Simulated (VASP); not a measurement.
Level of theory: PBE GGA with spin-orbit coupling, VASP's PBE PAW potentials (set 64) (plane waves; VASP 6.6.1).

A VASP calculation is set up with these files.

File POSCAR:
```
KNbO3
1
    3.9311580000     0.0000000000     0.0000000000
    0.0000000000     3.9311580000     0.0000000000
    0.0000000000     0.0000000000     3.9311580000
K Nb O
1 1 3
Direct
  0.0000000000   0.0000000000   0.0000000000
  0.5000000000   0.5000000000   0.5000000000
  0.5000000000   0.0000000000   0.5000000000
  0.0000000000   0.5000000000   0.5000000000
  0.5000000000   0.5000000000   0.0000000000
```

INCAR:
```
SYSTEM = KNbO3
PREC = Accurate
ENCUT = 400
EDIFF = 1E-6
NELM = 100
ALGO = Normal
LREAL = .FALSE.
LASPH = .TRUE.
ISMEAR = -1
SIGMA = 0.05
GGA = PE
LMAXMIX = 4
LWAVE = .FALSE.
LCHARG = .FALSE.
ISIF = 2
LSORBIT = .TRUE.
LNONCOLLINEAR = .TRUE.
MAGMOM = 0.0 0.0 0.0 0.0 0.0 0.0 0.0 0.0 0.0 0.0 0.0 0.0 0.0 0.0 0.0
GGA_COMPAT = .FALSE.
LORBIT = 11
```

### KPOINTS
```
Automatic mesh
0
Gamma
7 7 7
0 0 0
```

POTCAR, in this order: K_sv Nb_sv O (PBE.64 set). Program: vasp_ncl.

Output of the run:

OUTCAR:
```
 ion  position               nearest neighbor table
   1  0.000  0.000  0.000-   3 2.78   4 2.78   5 2.78   3 2.78   4 2.78   4 2.78   5 2.78   4 2.78
                             3 2.78   5 2.78   3 2.78   5 2.78   2 3.40   2 3.40   2 3.40   2 3.40
   2  0.500  0.500  0.500-   3 1.97   4 1.97   5 1.97   5 1.97   3 1.97   4 1.97   1 3.40   1 3.40
                             1 3.40   1 3.40   1 3.40   1 3.40   1 3.40   1 3.40
   3  0.500  0.000  0.500-   2 1.97   2 1.97   1 2.78   1 2.78   1 2.78   1 2.78
   4  0.000  0.500  0.500-   2 1.97   2 1.97   1 2.78   1 2.78   1 2.78   1 2.78
   5  0.500  0.500  0.000-   2 1.97   2 1.97   1 2.78   1 2.78   1 2.78   1 2.78
  LATTYP: Found a simple cubic cell.
 ALAT       =     3.9311580000
 Subroutine PRICEL returns:
 Original cell was already a primitive cell.
 Subroutine GETGRP returns: Found 48 space group operations
The static configuration has the point symmetry O_h .
The dynamic configuration has the point symmetry O_h .
The overall configuration has the point symmetry O_h .
 Subroutine INISYM returns: Found 48 space group operations
 Subroutine IBZKPT returns following result:
 Found     20 irreducible k-points:

 Following reciprocal coordinates:
            Coordinates               Weight
  0.000000  0.000000  0.000000      1.000000
  0.142857  0.000000  0.000000      6.000000
  0.285714  0.000000  0.000000      6.000000
...
```

File OSZICAR:
```
       N       E                     dE             d eps       ncg     rms          rms(c)
DAV:   1     0.363954955721E+03    0.36395E+03   -0.19434E+04  1920   0.140E+03
DAV:   2    -0.177755428836E+02   -0.38173E+03   -0.37056E+03  2480   0.500E+02
DAV:   3    -0.460423395116E+02   -0.28267E+02   -0.28032E+02  2976   0.126E+02
DAV:   4    -0.477127276333E+02   -0.16704E+01   -0.16676E+01  3056   0.271E+01
DAV:   5    -0.477729301093E+02   -0.60202E-01   -0.60188E-01  3248   0.463E+00    0.203E+01
DAV:   6    -0.387476210559E+02    0.90253E+01   -0.44168E+01  2528   0.516E+01    0.859E+00
DAV:   7    -0.387680167315E+02   -0.20396E-01   -0.38266E+00  2920   0.138E+01    0.500E+00
DAV:   8    -0.387674661507E+02    0.55058E-03   -0.36206E-01  2904   0.478E+00    0.100E+00
DAV:   9    -0.387700187180E+02   -0.25526E-02   -0.26340E-02  3008   0.132E+00    0.549E-01
DAV:  10    -0.387712611516E+02   -0.12424E-02   -0.55835E-03  2456   0.636E-01    0.226E-01
DAV:  11    -0.387714067041E+02   -0.14555E-03   -0.36748E-04  3240   0.162E-01    0.498E-02
DAV:  12    -0.387714262981E+02   -0.19594E-04   -0.86209E-05  2560   0.661E-02    0.187E-02
DAV:  13    -0.387714361539E+02   -0.98558E-05   -0.35108E-05  2584   0.601E-02    0.112E-02
DAV:  14    -0.387714351422E+02    0.10117E-05   -0.28797E-06  2392   0.176E-02    0.464E-03
DAV:  15    -0.387714348765E+02    0.26561E-06   -0.70432E-07  1456   0.749E-03
   1 F= -.38771435E+02 E0= -.38771435E+02  d E =-.712366E-08  mag=    -0.0000    -0.0000    -0.0000
```

### OUTCAR
```
------------------------ aborting loop because EDIFF is reached ----------------------------------------
  FORCE on cell =-STRESS in cart. coord.  units (eV):
  Direction    XX          YY          ZZ          XY          YZ          ZX
  --------------------------------------------------------------------------------------
  Total        3.6878684      3.6878684      3.6878684      0.0000000     -0.0000000      0.0000000
  in kB       97.2578123     97.2578123     97.2578123      0.0000000     -0.0000000      0.0000000
  external PRESSURE =      97.2578123 kB  Pullay stress =       0.0000000 kB
  volume of cell :       60.75
      direct lattice vectors                 reciprocal lattice vectors
     3.931158000  0.000000000  0.000000000     0.254377972  0.000000000  0.000000000
     0.000000000  3.931158000  0.000000000     0.000000000  0.254377972  0.000000000
     0.000000000  0.000000000  3.931158000     0.000000000  0.000000000  0.254377972
 POSITION                                       TOTAL-FORCE (eV/Angst)
 -----------------------------------------------------------------------------------
      0.00000      0.00000      0.00000         0.000000      0.000000      0.000000
      1.96558      1.96558      1.96558         0.000000      0.000000      0.000000
      1.96558      0.00000      1.96558         0.000000      0.000000      0.000000
      0.00000      1.96558      1.96558         0.000000      0.000000      0.000000
      1.96558      1.96558      0.00000         0.000000      0.000000      0.000000
 -----------------------------------------------------------------------------------
    total drift:                                0.000000      0.000000      0.000000
  FREE ENERGIE OF THE ION-ELECTRON SYSTEM (eV)
  ---------------------------------------------------
  free  energy   TOTEN  =       -38.7714348765 eV

  energy  without entropy=      -38.7714348694  energy(sigma->0) =      -38.77143487

 total charge

# of ion       s       p       d       tot
------------------------------------------
    1        1.963   5.611   0.053   7.627
    2        2.216   6.172   2.058  10.446
    3        1.597   3.536   0.000   5.133
    4        1.597   3.536   0.000   5.133
    5        1.597   3.536   0.000   5.133
--------------------------------------------------
tot          8.969  22.391   2.111  33.472

 magnetization (x)

# of ion       s       p       d       tot
------------------------------------------
    1       -0.000   0.000  -0.000  -0.000
    2       -0.000   0.000  -0.000  -0.000
    3       -0.000   0.000   0.000  -0.000
    4        0.000  -0.000   0.000   0.000
    5       -0.000   0.000   0.000  -0.000
--------------------------------------------------
tot         -0.000   0.000  -0.000  -0.000

 magnetization (y)

# of ion       s       p       d       tot
------------------------------------------
    1       -0.000   0.000  -0.000  -0.000
    2       -0.000   0.000   0.000  -0.000
    3        0.000   0.000   0.000   0.000
    4        0.000  -0.000   0.000   0.000
    5       -0.000   0.000   0.000  -0.000
--------------------------------------------------
tot         -0.000   0.000  -0.000  -0.000

 magnetization (z)

# of ion       s       p       d       tot
------------------------------------------
    1       -0.000   0.000   0.000  -0.000
    2       -0.000  -0.000   0.000   0.000
    3        0.000   0.000   0.000   0.000
    4       -0.000   0.000   0.000  -0.000
    5       -0.000  -0.000   0.000  -0.000
--------------------------------------------------
tot         -0.000  -0.000   0.000   0.000

 Ion:    1  E_soc:     -0.0079353

 Ion:    2  E_soc:     -0.1547937

 Ion:    3  E_soc:     -0.0003043

 Ion:    4  E_soc:     -0.0003043

 Ion:    5  E_soc:     -0.0003043
```
(Selected blocks of OUTCAR.)

At this cut-off the stress carries a Pulay error, which pulls relaxed volumes low.

The structure is a typed KNbO3 crystal (Pm-3m). The cell was not relaxed at this level. The run is one of a series of settings (GGA_COMPAT = .FALSE., LNONCOLLINEAR = .TRUE., LSORBIT = .TRUE., MAGMOM = 0.0 0.0 0.0 0.0 0.0 0.0 0.0 0.0 0.0 0.0 0.0 0.0 0.0 0.0 0.0, program vasp_ncl against the base run), some of them coarse on purpose.
